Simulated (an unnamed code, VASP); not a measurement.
# Cross-check of SiC (wurtzite SiC, size series) between VASP and the unnamed code

Wanted: the spread between two codes on one cell, functional and k mesh. The cell is taken from a series of runs on this material, whose earlier steps may have relaxed, scaled, displaced or heated it; both programs get it as it stands.

Program: the unnamed code. Level of theory: plane waves, with VASP 6.6.1 beside it; single point at PBE. Results are calculated unless marked as measured.

## Step 1: The structure

The cell holds 200 atoms: 100 Si and 100 C. Its edges and angles: a = 15.380 Å, b = 15.380 Å, c = 10.096 Å, α = 90.0°, β = 90.0°, γ = 120.0°. It derives from SiC (wurtzite), repeated 5×5×2. As first built, before any earlier steps moved the atoms (in the runner's words): wurtzite SiC (a = 3.076 A, c = 5.048 A), 5 x 5 x 2 conventional cells; every coordinate displaced by a Gaussian of 0.08 A.

## Step 2: VASP: single point, PBE

With cell and atoms fixed, the geometry can't cause a difference; cores, projectors, grids and the points listed under the comparison can.

Lines of VASP's logs that name or quote its potential files are left out.

Input file INCAR:

```
SYSTEM = SiC
PREC = Accurate
ENCUT = 520
EDIFF = 1E-05
NELM = 100
ISMEAR = -1
SIGMA = 0.2
LREAL = Auto
ALGO = Fast
GGA = PE
NBANDS = 540
LORBIT = 11
LWAVE = .FALSE.
LCHARG = .FALSE.
ISIF = 2
```

Input file POSCAR:

```
SiC
1.0
   15.3800000000      0.0000000000      0.0000000000
   -7.6900000000     13.3194710000      0.0000000000
    0.0000000000      0.0000000000     10.0960000000
Si C
100 100
Direct
    0.0071990000      0.0025180000      0.0020380000
    0.0655380000      0.1366360000      0.2540210000
    0.0007950000      0.0034500000      0.4923400000
    0.0769650000      0.1487370000      0.7515380000
    0.0107430000      0.2026910000      0.0103080000
    0.0661740000      0.3283350000      0.2533760000
    0.0019540000      0.2092120000      0.5063240000
    0.0574700000      0.3296240000      0.7598450000
    0.9963990000      0.4091460000      0.0000720000
    0.0632380000      0.5325110000      0.2675800000
    0.0085890000      0.4106100000      0.4938100000
    0.0592320000      0.5324750000      0.7375430000
    0.0008830000      0.6026030000      0.9892130000
    0.0534010000      0.7260980000      0.2592170000
    0.9862620000      0.5936920000      0.5011550000
    0.0764160000      0.7468180000      0.7649250000
    0.9962170000      0.8113120000      0.9990550000
    0.0571270000      0.9316180000      0.2683350000
    0.9921530000      0.7971130000      0.4872380000
    0.0644980000      0.9323380000      0.7597470000
    0.2015710000      0.0027900000      0.9962230000
    0.2703900000      0.1384410000      0.2472300000
    0.2104530000      0.0028160000      0.4984620000
    0.2810580000      0.1403520000      0.7549820000
    0.1961900000      0.1980200000      0.9907150000
    0.2663840000      0.3315790000      0.2561860000
    0.2008110000      0.2148590000      0.5003840000
    0.2596400000      0.3261450000      0.7568450000
    0.1978230000      0.4007110000      0.9992340000
    0.2616170000      0.5285870000      0.2536160000
[... 164 atom lines left out ...]
    0.8641180000      0.7335190000      0.5753330000
    0.8013240000      0.5968430000      0.8020430000
    0.8703880000      0.9385760000      0.0576330000
    0.7910030000      0.7911960000      0.3109890000
    0.8763620000      0.9346250000      0.5612880000
    0.7985150000      0.8013090000      0.8137590000
```

Input file KPOINTS:

```
Automatic mesh
0
Gamma
1 1 1
0 0 0
```

Potentials, in the order of the species: Si and C (PBE family, release 64).

The run is started by

```console
$ export OMP_NUM_THREADS=5
$ mpirun -np 1 vasp_gam
```

The log of the run:

```text
[banner, memory and clock lines left out]
running    1 mpi-ranks, on    1 nodes
[...]
Offloading initialized ...    1 GPUs detected
[...]
LDA part: xc-table for (Slater+PW92), standard interpolation
 POSCAR, INCAR and KPOINTS ok, starting setup
[...]
entering main loop
       N       E                     dE             d eps       ncg     rms          rms(c)
DAV:   1     0.482216363068E+04    0.48222E+04   -0.41850E+05  1080   0.142E+03
DAV:   2    -0.110586063938E+04   -0.59280E+04   -0.55627E+04  1372   0.287E+02
DAV:   3    -0.164095894619E+04   -0.53510E+03   -0.52904E+03  1312   0.827E+01
DAV:   4    -0.165524786610E+04   -0.14289E+02   -0.14213E+02  1304   0.150E+01
[...]
RMM:  15    -0.145411513575E+04   -0.12951E-04   -0.83885E-04  1314   0.290E-02    0.188E-02
RMM:  16    -0.145411513070E+04    0.50521E-05   -0.10823E-04  1230   0.122E-02    0.135E-02
RMM:  17    -0.145411512552E+04    0.51737E-05   -0.30048E-05   967   0.549E-03
   1 F= -.14541151E+04 E0= -.14540243E+04  d E =-.181712E+00
```

OUTCAR, selected parts (step 2):

```text
  FREE ENERGIE OF THE ION-ELECTRON SYSTEM (eV)
  ---------------------------------------------------
  free  energy   TOTEN  =     -1454.1151255236 eV

  energy  without entropy=    -1453.9334134006  energy(sigma->0) =    -1454.02426946
```

The run ends at a pressure of 9.36 GPa, with forces up to 11 eV/Å.

## Step 3: unnamed code: single point, PBE

The unnamed code runs on its default PAW (the set named soft_2) files.

The same cell, functional, mesh and smearing now go to the unnamed code, which takes its cutoff from its data sets.

Input file input.yaml:

```yaml
crystal:
  lattice:
    - [15.38, 0.0, 0.0]
    - [-7.69, 13.319470710204666, 0.0]
    - [0.0, 0.0, 10.096]
  atoms:
    - { symbol: Si, position: [0.007198643973515533, 0.0025176723892373896, 0.0020375633064917955] }
    - { symbol: C, position: [0.06298106384045368, 0.13689123593648192, 0.06487755872443472] }
    - { symbol: Si, position: [0.06553750439729648, 0.13663568959618697, 0.25402099036652365] }
    - { symbol: C, position: [0.004008064836439464, 0.00547444243563031, 0.30756743628993183] }
    - { symbol: Si, position: [0.0007946145573683406, 0.0034504674050321164, 0.4923402644412764] }
    - { symbol: C, position: [0.07319660900639033, 0.13752420125681988, 0.5602722493013093] }
    - { symbol: Si, position: [0.07696549926763135, 0.14873742489701666, 0.7515375759438907] }
    - { symbol: C, position: [0.001344756386718305, 0.0028518413121124226, 0.8142691048048265] }
    - { symbol: Si, position: [0.01074346593253181, 0.2026909522868805, 0.010308001099016417] }
    - { symbol: C, position: [0.07422095822670588, 0.32620481336188517, 0.06461310568693447] }
    - { symbol: Si, position: [0.06617373936509753, 0.3283349459535809, 0.2533756773015442] }
    - { symbol: C, position: [0.0007330395336974982, 0.19843230368832065, 0.3181629357541099] }
    - { symbol: Si, position: [0.001953587111198035, 0.20921233624943117, 0.5063239529443155] }
    - { symbol: C, position: [0.06050501195880719, 0.33427919078267904, 0.558016723102764] }
    - { symbol: Si, position: [0.05747045314572294, 0.32962425807396334, 0.7598449856696632] }
    - { symbol: C, position: [0.00452081927410454, 0.2084955296851992, 0.821310988205263] }
    - { symbol: Si, position: [0.996398635495938, 0.40914614970516355, 7.16238876666003e-05] }
    - { symbol: C, position: [0.04578218820778271, 0.5207542213779193, 0.06231554674052453] }
    - { symbol: Si, position: [0.06323775322226355, 0.5325106499897282, 0.2675796196223953] }
    - { symbol: C, position: [0.9968234328933, 0.4012387271988119, 0.30716186780510485] }
    - { symbol: Si, position: [0.008589110704835165, 0.4106102576530555, 0.4938102049901414] }
    - { symbol: C, position: [0.061765611025364514, 0.5176269120964795, 0.5733472856068162] }
    - { symbol: Si, position: [0.05923238357288119, 0.5324749903994568, 0.7375433572957591] }
    - { symbol: C, position: [0.9935066182528922, 0.403211385918132, 0.8195715442730003] }
    - { symbol: Si, position: [0.0008828081738091791, 0.6026029816804466, 0.9892125437316851] }
    - { symbol: C, position: [0.07736165502297183, 0.7277037883170665, 0.061009175178865845] }
    - { symbol: Si, position: [0.05340143371155965, 0.7260983509003919, 0.25921733445813583] }
    - { symbol: C, position: [0.002148943810202121, 0.6092793078193706, 0.3221257637228837] }
    - { symbol: Si, position: [0.9862622561115253, 0.5936915631790356, 0.5011554283683394] }
    - { symbol: C, position: [0.07280542879397132, 0.7421419848556873, 0.5750931791465252] }
    - { symbol: Si, position: [0.07641551919682066, 0.7468179122125863, 0.7649245067963347] }
    - { symbol: C, position: [0.009385050724332315, 0.6036078781915674, 0.8164936732781086] }
    - { symbol: Si, position: [0.9962170276508489, 0.8113115894751263, 0.9990551028319401] }
    - { symbol: C, position: [0.06268189511051452, 0.9329253209608631, 0.07179329100563347] }
    - { symbol: Si, position: [0.05712693607199337, 0.9316175172560905, 0.2683345335298823] }
    - { symbol: C, position: [0.9992946293234324, 0.8025123380014632, 0.30773783621457285] }
    - { symbol: Si, position: [0.9921525852179148, 0.7971127341020842, 0.4872375191274227] }
    - { symbol: C, position: [0.06361669926649505, 0.9373179116393027, 0.5628964761431773] }
    - { symbol: Si, position: [0.0644975241977444, 0.9323376758748124, 0.7597468408391377] }
    - { symbol: C, position: [0.9881772334473783, 0.7992753647575691, 0.7993471141337416] }
    - { symbol: Si, position: [0.20157140911322705, 0.0027902737918086033, 0.9962233187661788] }
    - { symbol: C, position: [0.2734615417554334, 0.14362942906798398, 0.0598947424512506] }
    - { symbol: Si, position: [0.2703896511715166, 0.13844126170776547, 0.24723030532967358] }
    - { symbol: C, position: [0.19244423491204882, 0.9986779905511252, 0.32433177688608045] }
    - { symbol: Si, position: [0.21045259788444864, 0.0028160657505768186, 0.49846239450763574] }
    - { symbol: C, position: [0.2781850871377789, 0.12406329461593459, 0.5682723058458706] }
    - { symbol: Si, position: [0.281057750708844, 0.14035175884035203, 0.7549821039372784] }
    - { symbol: C, position: [0.1988759480455588, 0.9923885722640942, 0.8179198452117481] }
    - { symbol: Si, position: [0.19618987256623166, 0.19801959070215466, 0.9907148936143667] }
    - { symbol: C, position: [0.2644137946058799, 0.32179641107569196, 0.052854443248411875] }
    - { symbol: Si, position: [0.2663840976430901, 0.3315789738156882, 0.2561858634453997] }
[... 45 lines left out ...]
    - { symbol: C, position: [0.4012922480226864, 0.2143951837202255, 0.8190571293231806] }
    - { symbol: Si, position: [0.4019435049271998, 0.4010125685360427, 0.008264318603288908] }
    - { symbol: C, position: [0.4705115606475027, 0.5313146827736587, 0.06027707999398965] }
    - { symbol: Si, position: [0.4642467908290141, 0.5257071611633232, 0.2478315622094983] }
    - { symbol: C, position: [0.40446870404878477, 0.39455866312801435, 0.318049037448368] }
    - { symbol: Si, position: [0.4106976016518837, 0.41302841950079827, 0.49066646845417655] }
    - { symbol: C, position: [0.46731653551601515, 0.5332848078068122, 0.5578679563022654] }
    - { symbol: Si, position: [0.4690201058868929, 0.5383920741370595, 0.748575786256429] }
    - { symbol: C, position: [0.40270923033288086, 0.40571932624013135, 0.8302785635653728] }
    - { symbol: Si, position: [0.4052010567469018, 0.5969817680061991, 0.9970453608235075] }
    - { symbol: C, position: [0.4695976880962577, 0.736592298183654, 0.060376497847772576] }
    - { symbol: Si, position: [0.4683059677123577, 0.7384299131430757, 0.24199356069580322] }
    - { symbol: C, position: [0.3961215207886966, 0.6037815369259293, 0.31092206863584204] }
    - { symbol: Si, position: [0.40639656348124836, 0.6052937975630598, 0.5020049153906142] }
    - { symbol: C, position: [0.4617086519335689, 0.7190472728006867, 0.5572620199101617] }
    - { symbol: Si, position: [0.4607937254229059, 0.720224389617529, 0.7565947230405431] }
    - { symbol: C, position: [0.3907518904321447, 0.5974687347578298, 0.8061548892845037] }
    - { symbol: Si, position: [0.40917206318514543, 0.7970013308509126, 0.9976312283986934] }
    - { symbol: C, position: [0.45857969572287366, 0.9239205416278022, 0.05308665942563404] }
    - { symbol: Si, position: [0.46225152087734067, 0.9290683846240789, 0.2643821767019534] }
    - { symbol: C, position: [0.39142850236236776, 0.7964223434581595, 0.329332665458752] }
    - { symbol: Si, position: [0.39978459811430594, 0.7993427678947882, 0.48906752090581074] }
    - { symbol: C, position: [0.4647842801795133, 0.9334395401062024, 0.5639776210533061] }
    - { symbol: Si, position: [0.4763633614368371, 0.9330630504778076, 0.7550394898566858] }
    - { symbol: C, position: [0.4045740897098377, 0.8063433727322097, 0.7955763824988895] }
    - { symbol: Si, position: [0.604161117885763, 0.0047151616623437136, 0.9866740114763661] }
    - { symbol: C, position: [0.667753819301677, 0.13594865018891414, 0.06634235120774222] }
    - { symbol: Si, position: [0.6658332554048466, 0.13431715720738843, 0.2517889872306129] }
    - { symbol: C, position: [0.6021466418557758, 0.001274554216649787, 0.3070084472674635] }
    - { symbol: Si, position: [0.598413148847038, 0.006243217417541323, 0.499099016637865] }
    - { symbol: C, position: [0.6723117435162592, 0.1407129679387049, 0.5703786730223964] }
    - { symbol: Si, position: [0.662175511918762, 0.11661091682056378, 0.7506517991485601] }
    - { symbol: C, position: [0.6057589780932968, 0.004458267605667343, 0.807674026654276] }
    - { symbol: Si, position: [0.5959619842850672, 0.20408979686124012, 0.013643833775515847] }
    - { symbol: C, position: [0.6561700933265097, 0.3331274702150039, 0.07090352239564744] }
    - { symbol: Si, position: [0.6694457102776393, 0.3307713933238132, 0.2592722530474414] }
    - { symbol: C, position: [0.6009930313458414, 0.19356319718098985, 0.32239710981086556] }
    - { symbol: Si, position: [0.6030934319525895, 0.21092015108699375, 0.49599855803696047] }
    - { symbol: C, position: [0.6665183520445365, 0.3323922854816572, 0.5583708171652667] }
    - { symbol: Si, position: [0.670551089382373, 0.32926299784531804, 0.7584990585160852] }
    - { symbol: C, position: [0.6007937283392754, 0.19502863104912327, 0.8143050801723328] }
    - { symbol: Si, position: [0.5922094071278017, 0.4072372626979547, 0.007042839005088846] }
    - { symbol: C, position: [0.6717431665073166, 0.538599949788145, 0.061575247059579404] }
    - { symbol: Si, position: [0.6604128961350026, 0.5270841583775772, 0.23803223807198304] }
    - { symbol: C, position: [0.5962553364735292, 0.39355598062930774, 0.29940132594236946] }
    - { symbol: Si, position: [0.5941538793267229, 0.39471929651175797, 0.5083072221171425] }
    - { symbol: C, position: [0.6800478968231245, 0.5286893432583397, 0.5462409026381178] }
    - { symbol: Si, position: [0.6699703065602883, 0.5347403087865505, 0.7389137158494955] }
    - { symbol: C, position: [0.5993945869105853, 0.40082402182726184, 0.8030368768376753] }
    - { symbol: Si, position: [0.5961588574564157, 0.5986820403301413, 0.004408956270058939] }
    - { symbol: C, position: [0.6657194626929009, 0.7327129343675272, 0.053873639341629] }
    - { symbol: Si, position: [0.6586295779451734, 0.7288557501874106, 0.24768870867564466] }
    - { symbol: C, position: [0.5964659770939661, 0.5974144043081557, 0.30922359485323603] }
    - { symbol: Si, position: [0.5904409634237837, 0.5935527733058549, 0.49255410894080853] }
    - { symbol: C, position: [0.6771511650281783, 0.7434623596015865, 0.5633323905380907] }
    - { symbol: Si, position: [0.6565659917792568, 0.7287115150590279, 0.7466510894644851] }
    - { symbol: C, position: [0.6042969809627082, 0.5995149824854693, 0.8179019744436371] }
    - { symbol: Si, position: [0.5942620741633327, 0.7960243038380757, 0.998771458848151] }
    - { symbol: C, position: [0.6744183318504592, 0.9370952406629924, 0.07261629107937863] }
    - { symbol: Si, position: [0.6643905860716637, 0.9250220142451191, 0.251799658563249] }
    - { symbol: C, position: [0.5963724068087235, 0.7945197534646011, 0.30347253306645805] }
    - { symbol: Si, position: [0.5983623553046866, 0.7915406242360551, 0.5003571737760931] }
    - { symbol: C, position: [0.6585060368562613, 0.9291666961668572, 0.553594767652887] }
    - { symbol: Si, position: [0.6612686856992539, 0.9415481598425717, 0.749754406845121] }
    - { symbol: C, position: [0.595320194252546, 0.8006746122194796, 0.8052685262633255] }
    - { symbol: Si, position: [0.7970117728588421, 0.9926765426694766, 0.988335001743036] }
    - { symbol: C, position: [0.8723582035561259, 0.13165166815775783, 0.06404209292966621] }
    - { symbol: Si, position: [0.8710078759134058, 0.12645924065302638, 0.2369653655311631] }
    - { symbol: C, position: [0.8085569883931918, 0.01794700262469323, 0.32049857928080494] }
    - { symbol: Si, position: [0.7923423182877452, 0.9916475948722022, 0.5099704732158716] }
    - { symbol: C, position: [0.8577803032440724, 0.1291243196880188, 0.5593925877167089] }
    - { symbol: Si, position: [0.8726974476545958, 0.13945851180215182, 0.7533930211824686] }
    - { symbol: C, position: [0.7940546935995265, 0.9981999941556912, 0.8157595843355528] }
    - { symbol: Si, position: [0.7984620322975119, 0.2086097140231431, 0.007635876419545971] }
    - { symbol: C, position: [0.8665757218720458, 0.3427434427214907, 0.0710419995371077] }
    - { symbol: Si, position: [0.8669960895473361, 0.3422134485509604, 0.24013383838034588] }
    - { symbol: C, position: [0.8058326711773343, 0.19240095557570663, 0.3144189853149872] }
    - { symbol: Si, position: [0.8010277135964886, 0.1977904103626494, 0.5056065328805827] }
    - { symbol: C, position: [0.8697639546119542, 0.32421176286685555, 0.5525805073848823] }
    - { symbol: Si, position: [0.8587905587966853, 0.32888577592639084, 0.75770766688191] }
    - { symbol: C, position: [0.8021198436605967, 0.20111736184102624, 0.8014175819088887] }
    - { symbol: Si, position: [0.7973231962107956, 0.4031085356579489, 0.9979313174881588] }
    - { symbol: C, position: [0.8497898057433034, 0.5334887128089331, 0.0713151978940017] }
    - { symbol: Si, position: [0.8600491372127024, 0.5367436768589824, 0.2497677196297479] }
    - { symbol: C, position: [0.8068455957318911, 0.40353491101752986, 0.3005711741877401] }
    - { symbol: Si, position: [0.7982569668099894, 0.40668290036895366, 0.49152271834089734] }
    - { symbol: C, position: [0.8645482171485304, 0.5291580991046019, 0.5666275683210514] }
    - { symbol: Si, position: [0.8675637210570617, 0.5350590929659006, 0.7494058881426887] }
    - { symbol: C, position: [0.8120768060070105, 0.3988802491947508, 0.8068732496549603] }
    - { symbol: Si, position: [0.7973596113467718, 0.607313995013729, 0.0016840209851274276] }
    - { symbol: C, position: [0.8694364617501276, 0.7365504548340807, 0.06802146367186664] }
    - { symbol: Si, position: [0.865472967711389, 0.7299730915511028, 0.26182757182027794] }
    - { symbol: C, position: [0.8099943517297212, 0.6022067975059132, 0.31154769206895605] }
    - { symbol: Si, position: [0.8055304055186071, 0.6089537516764423, 0.4937245110331291] }
    - { symbol: C, position: [0.8641183088861967, 0.733518608236072, 0.5753333432523166] }
    - { symbol: Si, position: [0.8504436992016583, 0.7199617583668261, 0.751884468343893] }
    - { symbol: C, position: [0.8013241144729338, 0.5968434473670562, 0.8020425755631502] }
    - { symbol: Si, position: [0.7987106212385185, 0.8030714967010554, 0.9845821119946663] }
    - { symbol: C, position: [0.8703880954259154, 0.9385760304046289, 0.0576326555856925] }
    - { symbol: Si, position: [0.8578929806758915, 0.9313108999323152, 0.25201356848831724] }
    - { symbol: C, position: [0.7910030169745275, 0.7911959201563259, 0.31098912224990605] }
    - { symbol: Si, position: [0.7918556687495948, 0.7858227053595138, 0.4938558623213157] }
    - { symbol: C, position: [0.8763622957303767, 0.9346249185609106, 0.5612876359255057] }
    - { symbol: Si, position: [0.8718431084987227, 0.9339927512334407, 0.7478160924564802] }
    - { symbol: C, position: [0.7985147746542841, 0.8013094609914272, 0.8137585233096528] }
kpoints:
  mp_grid:
    grid: [1, 1, 1]
hamiltonian:
  xc: pbe
scf:
  occupations:
    method: fermi_dirac
    width: 0.2
output:
  forces: true
  eigenvalues: true
```

The run is started by

```console
$ python test_settings.py
```

This run, without the script's others, took 50 s on 4 threads of Arm Neoverse V1, shared host.

## Step 4: Differences

Known differences besides the potentials themselves: VASP leaves aspherical gradient terms in its spheres out (LASPH is not set), the unnamed code keeps them. Total energies have different zeros and are not compared.

The two programs side by side:

```csv
quantity,unnamed code,VASP,difference
gap on the k mesh (eV),1.665,1.665,0.000
```

Forces on 8 of the 200 atoms, those with the largest forces and the largest differences (eV/Å; atoms numbered as in POSCAR):

```csv
atom,"unnamed code x, y, z","VASP x, y, z"
Si11,"-2.464, -8.157, -1.498","-2.457, -8.138, -1.483"
Si48,"0.416, 9.702, -2.665","0.414, 9.678, -2.651"
Si59,"-0.771, -1.013, 9.266","-0.764, -1.016, 9.245"
Si64,"-0.647, 11.149, -2.472","-0.647, 11.109, -2.450"
Si80,"5.501, -4.287, -2.503","5.478, -4.278, -2.492"
C109,"2.224, 7.839, 3.302","2.233, 7.843, 3.304"
C158,"1.308, 0.735, -8.807","1.304, 0.743, -8.802"
C182,"0.027, -8.701, 1.171","0.026, -8.700, 1.173"
```

The forces differ by 6.6 meV/Å r.m.s., which is 0.3 % of the r.m.s. force of 2.45 eV/Å (both taken over all components). A gap on the mesh is an upper bound, since the band edges may lie between its points.

## Step 5: Results

```yaml
r_m_s_force_difference_single_point_pbe: 0.27 % of the r.m.s. force
```

In words: The r.m.s. force difference is 0.27 % of the r.m.s. force (single point, PBE), within the 3 % picked in this series as the mark of a large difference. How closely two codes agree says nothing of how well the functional describes the real material.

[Lines on the potential files, build, host, timing and source positions are cut from VASP's logs without a mark.]

[Logs are printed without paths, hosts, clocks, repeated set-up lines and the standing remarks that a program may print on its own settings, such as how far it seeks lower states.]

[Hosts, paths, dates, database ids (printed as entryN), source tags and the programs' standing remarks are cut or masked in the printed files.]
